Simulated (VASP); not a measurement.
# LaN (P1) in VASP: single point with PBEsol

Aim: the single point of LaN with PBEsol.

All numbers are computed with VASP 6.6.1; they aren't measurements. Logs are shortened: lines on timing, memory, paths and dates and some standing lists are left out, and cuts for length are marked.

### 1 The cell of the first run

The typed cell holds 16 atoms: a = 7.926 Å, b = 7.926 Å, c = 7.926 Å, α = 60.00°, β = 60.00°, γ = 60.00°.

### 2 Single point, PBEsol

Contents of INCAR:

```
PREC     = Accurate       # precision mode
ENCUT    = 520            # plane-wave cutoff, eV
EDIFF    = 1E-6           # SCF threshold, eV
ISMEAR   = -1             # smearing method
SIGMA    = 0.026          # smearing width, eV
LREAL    = Auto         
LASPH    = T              # aspherical terms in the spheres
NELM     = 100            # most SCF steps
ALGO     = Normal         # electronic algorithm
ISIF     = 2              # what is computed and relaxed
LWAVE    = F              # write WAVECAR
LCHARG   = F              # write CHGCAR
GGA      = PS             # functional
NBANDS   = 78             # bands
```

Contents of KPOINTS:

```
Automatic mesh
0
Gamma
  2 2 2
```

Contents of POSCAR:

```
LaN
1.0
    0.0000000000      5.6047689224      5.6047689224
    5.6047689224      0.0000000000      5.6047689224
    5.6047689224      5.6047689224      0.0000000000
La N
8 8
Direct
    0.0060186246     -0.0149214002      0.0025456893
   -0.0064122180      0.0094383909      0.4890280113
   -0.0024725373      0.5065953725     -0.0001074085
    0.0010663241      0.4952069458      0.5076575929
    0.5027494512      0.0008523991     -0.0040494979
    0.5089975233      0.0058367259      0.5026333001
    0.4977388075      0.4980874392      0.0007977135
    0.4913628087      0.4985836238      0.5041949167
    0.1346934210      0.1395175271      0.0916092183
    0.1228691155      0.1112730977      0.6196341095
    0.1219188533      0.6209681520      0.1402946332
    0.1219757691      0.6286491109      0.6260060046
    0.6298699463      0.1121665333      0.1305546241
    0.6388081381      0.1368655890      0.6091105712
    0.6124619137      0.6276827018      0.1283176006
    0.6268344063      0.6260557837      0.6276965293
```

Potentials or basis: VASP PAW PBE potentials, release 64 (La, N).

On the command line:

```bash
$ cat potpaw_PBE.64/La/POTCAR potpaw_PBE.64/N/POTCAR > POTCAR
$ mpirun -np 1 vasp_std > vasp.out
```

OUTCAR:

```text
PREC = Accurate
   ENCUT = 520
   EDIFF = 1E-6
   ISMEAR = -1
   LREAL = Auto
   LASPH = T
   NELM = 100
   ISIF = 2
   GGA = PS

 ion  position               nearest neighbor table
   1  0.006  0.985  0.003-  11 2.36   9 2.42  13 2.43  10 2.48
   2  0.994  0.009  0.489-  14 2.30  10 2.34  12 2.47   9 2.57
   3  0.998  0.507  1.000-   9 2.38  12 2.42  11 2.46  15 2.49
   4  0.001  0.495  0.508-  11 2.38  12 2.41  16 2.42  10 2.49
   5  0.503  0.001  0.996-   9 2.39  13 2.42  15 2.42  14 2.51
   6  0.509  0.006  0.503-  14 2.38  13 2.41  16 2.46  10 2.51
[... 8 lines left out ...]
  15  0.612  0.628  0.128-   7 2.41   5 2.42   8 2.43   3 2.49
  16  0.627  0.626  0.628-   7 2.42   4 2.42   6 2.46   8 2.50

  LATTYP: Found a face centered cubic cell.
 ALAT       =    11.2095378448

  Lattice vectors:

 A1 = (   0.0000000000,   5.6047689224,   5.6047689224)
 A2 = (   5.6047689224,   0.0000000000,   5.6047689224)
 A3 = (   5.6047689224,   5.6047689224,   0.0000000000)

Analysis of symmetry for initial positions (statically):
=====================================================================
 Subroutine PRICEL returns:
 Original cell was already a primitive cell.

 Routine SETGRP: Setting up the symmetry group for a
 face centered cubic supercell.

 Subroutine GETGRP returns: Found  1 space group operations
 (whereof  1 operations were pure point group operations)
 out of a pool of 48 trial point group operations.

The static configuration has the point symmetry C_1 .

Analysis of symmetry for dynamics (positions and initial velocities):
=====================================================================
 Subroutine PRICEL returns:
 Original cell was already a primitive cell.

 Routine SETGRP: Setting up the symmetry group for a
 face centered cubic supercell.

 Subroutine GETGRP returns: Found  1 space group operations
 (whereof  1 operations were pure point group operations)
 out of a pool of 48 trial point group operations.

The dynamic configuration has the point symmetry C_1 .

 Subroutine INISYM returns: Found  1 space group operations
 (whereof  1 operations are pure point group operations),
 and found     1 'primitive' translations

----------------------------------------------------------------------------------------

                                     Primitive cell

  volume of cell :     352.1301

  direct lattice vectors                    reciprocal lattice vectors
     0.000000000  5.604768922  5.604768922    -0.089209744  0.089209744  0.089209744
     5.604768922  0.000000000  5.604768922     0.089209744 -0.089209744  0.089209744
     5.604768922  5.604768922  0.000000000     0.089209744  0.089209744 -0.089209744

  length of vectors
     7.926340224  7.926340224  7.926340224     0.154515809  0.154515809  0.154515809

  position of ions in fractional coordinates (direct lattice)
     0.006018625  0.985078600  0.002545689
     0.993587782  0.009438391  0.489028011
     0.997527463  0.506595373  0.999892592
     0.001066324  0.495206946  0.507657593
     0.502749451  0.000852399  0.995950502
     0.508997523  0.005836726  0.502633300
[... 8 lines left out ...]
     0.612461914  0.627682702  0.128317601
     0.626834406  0.626055784  0.627696529

  ion indices of the primitive-cell ions
   primitive index   ion index
                 1           1
                 2           2
                 3           3
                 4           4
                 5           5
                 6           6
[... 8 lines left out ...]
                15          15
                16          16

----------------------------------------------------------------------------------------

 KPOINTS: Automatic mesh

Automatic generation of k-mesh.
 Grid dimensions read from file:
 generate k-points for:    2    2    2

 Generating k-lattice:

  Cartesian coordinates                     Fractional coordinates (reciprocal lattice)
    -0.044604872  0.044604872  0.044604872     0.500000000  0.000000000  0.000000000
     0.044604872 -0.044604872  0.044604872     0.000000000  0.500000000  0.000000000
     0.044604872  0.044604872 -0.044604872     0.000000000  0.000000000  0.500000000

  Length of vectors
     0.077257904  0.077257904  0.077257904

  Shift w.r.t. Gamma in fractional coordinates (k-lattice)
     0.000000000  0.000000000  0.000000000

 Subroutine IBZKPT returns following result:
 ===========================================

 Found      8 irreducible k-points:

 Following reciprocal coordinates:
            Coordinates               Weight
  0.000000  0.000000  0.000000      1.000000
  0.500000  0.000000  0.000000      1.000000
  0.000000  0.500000  0.000000      1.000000
  0.000000  0.000000  0.500000      1.000000
  0.500000  0.500000  0.500000      1.000000
  0.500000  0.500000  0.000000      1.000000
  0.000000  0.500000  0.500000      1.000000
  0.500000  0.000000  0.500000      1.000000
   k-points           NKPTS =      8   k-points in BZ     NKDIM =      8   number of bands    NBANDS=     78
   number of dos      NEDOS =    301   number of ions     NIONS =     16
   total plane-waves  NPLWV = 216000
   dimension x,y,z NGX =    60 NGY =   60 NGZ =   60
   dimension x,y,z NGXF=   120 NGYF=  120 NGZF=  120
   ions per type =               8   8
   NGX,Y,Z   is equivalent  to a cutoff of  12.58, 12.58, 12.58 a.u.
   NGXF,Y,Z  is equivalent  to a cutoff of  25.17, 25.17, 25.17 a.u.
 SYSTEM =  unknown system
   PREC   = accura    normal or accurate (medium, high low for compatibility)
   ISTART =      0    job   : 0-new  1-cont  2-samecut
   ICHARG =      2    charge: 1-file 2-atom 10-const
   ISPIN  =      1    spin polarized calculation?
   LNONCOLLINEAR =      F non collinear calculations
   LSORBIT =      F    spin-orbit coupling
   LASPH  =      T    aspherical Exc in radial PAW
   ENCUT  =  520.0 eV  38.22 Ry    6.18 a.u.  14.74 14.74 14.74*2*pi/ulx,y,z
   NELM   =    100;   NELMIN=  2; NELMDL= -5     # of ELM steps
   EDIFF  = 0.1E-05   stopping-criterion for ELM
   LREAL  =      T    real-space projection
   EDIFFG = 0.1E-04   stopping-criterion for IOM
   NSW    =      0    number of steps for IOM
   IBRION =     -1    ionic relax: 0-MD 1-quasi-New 2-CG
   NFREE  =      0    steps in history (QN), initial steepest desc. (CG)
   ISIF   =      2    stress and relaxation
   ISYM   =      2    0-nonsym 1-usesym 2-fastsym
   POTIM  = 0.5000    time-step for ionic-motion
   TEBEG  =    0.0;   TEEND  =   0.0 temperature during run
   PSTRESS=    0.0 pullay stress
   NELECT =     128.0000    total number of electrons
   NUPDOWN=      -1.0000    fix difference up-down
   EMIN   =  10.00;   EMAX   =-10.00  energy-range for DOS
   EFERMI =   0.00;   METHOD = LEGACY
   ISMEAR =    -1;   SIGMA  =   0.03  broadening in eV -4-tet -1-fermi 0-gaus
   EFERMI_NEDOS =   21; number of points for ismear=-14 and -15
   IALGO  =     38    algorithm
   IMIX   =      4    mixing-type and parameters
     AMIX     =   0.40;   BMIX     =  1.00
     AMIX_MAG =   1.60;   BMIX_MAG =  1.00
  volume/ion in A,a.u.               =      22.01       148.52
  Fermi-wavevector in a.u.,A,eV,Ry     =   1.168361  2.207882 18.572875  1.365068
  Thomas-Fermi vector in A             =   2.304849
   LORBIT       =      0    0 simple, 1 ext, 2 COOP (PROOUT), +10 PAW based schemes
   GGA     = PS    functional components
   LHFCALC =     F    Hartree Fock is set to
   AEXX    =    0.0000 exact exchange contribution
   IVDW    =     0    specifies the selected vdW correction
   LEPSILON=     F    determine dielectric tensor
   LRPA    =     F    only Hartree local field effects (RPA)
 non-spin polarized calculation
  energy-cutoff  :      520.00
  volume of cell :      352.13
 maximum number of plane-waves:      9528
 NGX is ok and might be reduce to    60
   NGX = 29   NGY = 29   NGZ = 29

 number of electron     127.9999997 magnetization

 Free energy of the ion-electron system (eV)
  ---------------------------------------------------
  ext. energy  EPLUGINS =         0.00000000
  ---------------------------------------------------
  free energy    TOTEN  =      -132.05830509 eV

  energy without entropy =     -132.05830509  energy(sigma->0) =     -132.05830509

 E-fermi :   6.4747     XC(G=0):  -9.7855

 val. band max:        5.9607674772   @ k =   0.0000   0.0000   0.0000
 cond. band min:       6.9781852687   @ k =   0.0000   0.0000   0.0000
 fundamental gap:      1.0174177915
 Fermi energy:         6.4746552548

 k-point     1 :       0.0000    0.0000    0.0000
  band No.  band energies     occupation
      1     -24.9490      2.00000
      2     -24.8528      2.00000
      3     -24.8165      2.00000
      4     -24.8121      2.00000
      5     -24.7489      2.00000
      6     -24.7386      2.00000
[... 68 lines left out ...]
     75       9.2372      0.00000
     76       9.5618      0.00000

 k-point     2 :       0.5000    0.0000    0.0000
  band No.  band energies     occupation
      1     -24.9013      2.00000
      2     -24.8743      2.00000
      3     -24.8212      2.00000
      4     -24.8119      2.00000
      5     -24.7554      2.00000
      6     -24.7400      2.00000
[... 68 lines left out ...]
     75       9.2421      0.00000
     76       9.2701      0.00000

 k-point     3 :       0.0000    0.5000    0.0000
  band No.  band energies     occupation
      1     -24.8902      2.00000
      2     -24.8862      2.00000
      3     -24.8207      2.00000
      4     -24.8181      2.00000
      5     -24.7494      2.00000
      6     -24.7309      2.00000
[... 68 lines left out ...]
     75       9.2610      0.00000
     76       9.2816      0.00000

 k-point     4 :       0.0000    0.0000    0.5000
  band No.  band energies     occupation
      1     -24.9026      2.00000
      2     -24.8716      2.00000
      3     -24.8243      2.00000
      4     -24.8115      2.00000
      5     -24.7629      2.00000
      6     -24.7240      2.00000
[... 68 lines left out ...]
     75       9.1639      0.00000
     76       9.2560      0.00000

 k-point     5 :       0.5000    0.5000    0.5000
  band No.  band energies     occupation
      1     -24.8925      2.00000
      2     -24.8826      2.00000
      3     -24.8229      2.00000
      4     -24.8166      2.00000
      5     -24.7466      2.00000
      6     -24.7394      2.00000
[... 68 lines left out ...]
     75       9.2442      0.00000
     76       9.2645      0.00000

 k-point     6 :       0.5000    0.5000    0.0000
  band No.  band energies     occupation
      1     -24.8876      2.00000
      2     -24.8544      2.00000
      3     -24.8462      2.00000
      4     -24.8142      2.00000
      5     -24.7549      2.00000
      6     -24.7384      2.00000
[... 68 lines left out ...]
     75       9.1219      0.00000
     76       9.2153      0.00000

 k-point     7 :       0.0000    0.5000    0.5000
  band No.  band energies     occupation
      1     -24.8846      2.00000
      2     -24.8565      2.00000
      3     -24.8464      2.00000
      4     -24.8132      2.00000
      5     -24.7661      2.00000
      6     -24.7415      2.00000
[... 68 lines left out ...]
     75       9.1325      0.00000
     76       9.2713      0.00000

 k-point     8 :       0.5000    0.0000    0.5000
  band No.  band energies     occupation
      1     -24.8754      2.00000
      2     -24.8639      2.00000
      3     -24.8529      2.00000
      4     -24.8161      2.00000
      5     -24.7480      2.00000
      6     -24.7376      2.00000
[... 68 lines left out ...]
     75       9.1432      0.00000
     76       9.1859      0.00000
 [bands above 76 left out]

------------------------ aborting loop because EDIFF is reached ----------------------------------------

  FORCE on cell =-STRESS in cart. coord.  units (eV):
  Direction    XX          YY          ZZ          XY          YZ          ZX
  --------------------------------------------------------------------------------------
  -------------------------------------------------------------------------------------
  Total       -6.3930876     -6.4233143     -6.4698309     -0.6499135      0.4627027      0.2418498
  in kB      -29.0882842    -29.2258146    -29.4374633     -2.9570797      2.1052782      1.1004064
  external PRESSURE =     -29.2505207 kB  Pullay stress =       0.0000000 kB

 VOLUME and BASIS-vectors are now :
 -----------------------------------------------------------------------------
  energy-cutoff  :      520.00
  volume of cell :      352.13
      direct lattice vectors                 reciprocal lattice vectors
     0.000000000  5.604768922  5.604768922    -0.089209744  0.089209744  0.089209744
     5.604768922  0.000000000  5.604768922     0.089209744 -0.089209744  0.089209744
     5.604768922  5.604768922  0.000000000     0.089209744  0.089209744 -0.089209744

 POSITION                                       TOTAL-FORCE (eV/Angst)
 -----------------------------------------------------------------------------------
      5.53541      0.04800      5.55487         0.218231     -0.616124      0.487899
      2.79379      8.30972      5.62173        -0.708487      0.663643      0.618904
      8.44352     11.19508      8.43026        -0.094058     -0.186458     -0.211127
      5.62082      2.85128      2.78150        -0.043183     -0.042187     -0.418439
      5.58685      8.39987      2.82257         0.066887      0.071734      0.054080
      2.84986      5.66996      2.88553        -0.661420     -0.625175     -0.950647
[... 8 lines left out ...]
      4.23721      4.15190      6.95072        -0.185183      0.067891      0.105799
      7.02699      7.03136      7.02216         0.112525     -0.079839     -0.004015
 -----------------------------------------------------------------------------------
    total drift:                               -0.001511      0.001353      0.000163

  FREE ENERGIE OF THE ION-ELECTRON SYSTEM (eV)
  ---------------------------------------------------
  free  energy   TOTEN  =      -132.0583050891 eV

  energy  without entropy=     -132.0583050880  energy(sigma->0) =     -132.05830509
```

Wall time 9.8 min (1 thread of AMD EPYC 9R45 (Zen 5), shared host); peak memory 0.53 GiB.

What came out:

- Free energy: -132.0583 eV
- Pressure: -2.9 GPa
- Largest force: 1.316 eV/Å
- Band gap on the k mesh: 1.02 eV

Forces on the atoms (eV/Å):
```
La   0.218 -0.616  0.488
La  -0.708  0.664  0.619
La  -0.094 -0.186 -0.211
La  -0.043 -0.042 -0.418
La   0.067  0.072  0.054
La  -0.661 -0.625 -0.951
La  -0.084  0.298 -0.032
La   0.454 -0.065  0.956
N    0.266  0.258 -0.238
N    0.332  0.353  0.383
N   -0.439 -0.005 -0.017
N    0.181 -0.032 -0.179
N    0.208 -0.080  0.145
N    0.377  0.020 -0.702
N   -0.185  0.068  0.106
N    0.113 -0.080 -0.004
```

Levels at points of the mesh, in eV from the valence-band top:
| k point | band 62 | band 63 | band 64 | band 65 | band 66 | band 67 |
| --- | --- | --- | --- | --- | --- | --- |
| (0.00, 0.00, 0.00) | -0.06 | -0.03 | 0.00 | 1.02 | 2.08 | 2.10 |
| (0.50, 0.00, 0.00) | -0.59 | -0.54 | -0.50 | 2.18 | 2.20 | 2.23 |
| (0.00, 0.50, 0.00) | -0.57 | -0.55 | -0.53 | 2.17 | 2.18 | 2.23 |
| (0.00, 0.00, 0.50) | -0.56 | -0.54 | -0.50 | 2.15 | 2.20 | 2.21 |
| (0.50, 0.50, 0.50) | -0.60 | -0.55 | -0.52 | 2.19 | 2.20 | 2.25 |
| (0.50, 0.50, 0.00) | -0.95 | -0.34 | -0.26 | 2.10 | 2.22 | 2.30 |
| (0.00, 0.50, 0.50) | -0.98 | -0.32 | -0.27 | 2.13 | 2.20 | 2.26 |
| (0.50, 0.00, 0.50) | -0.94 | -0.31 | -0.28 | 2.13 | 2.19 | 2.28 |

Caveat: the k points lie up to 0.49 Å⁻¹ apart; the PAW data sets were made with another functional, which shifts forces and pressure a little; spin-orbit coupling is left out, which moves the levels of the heavy elements.
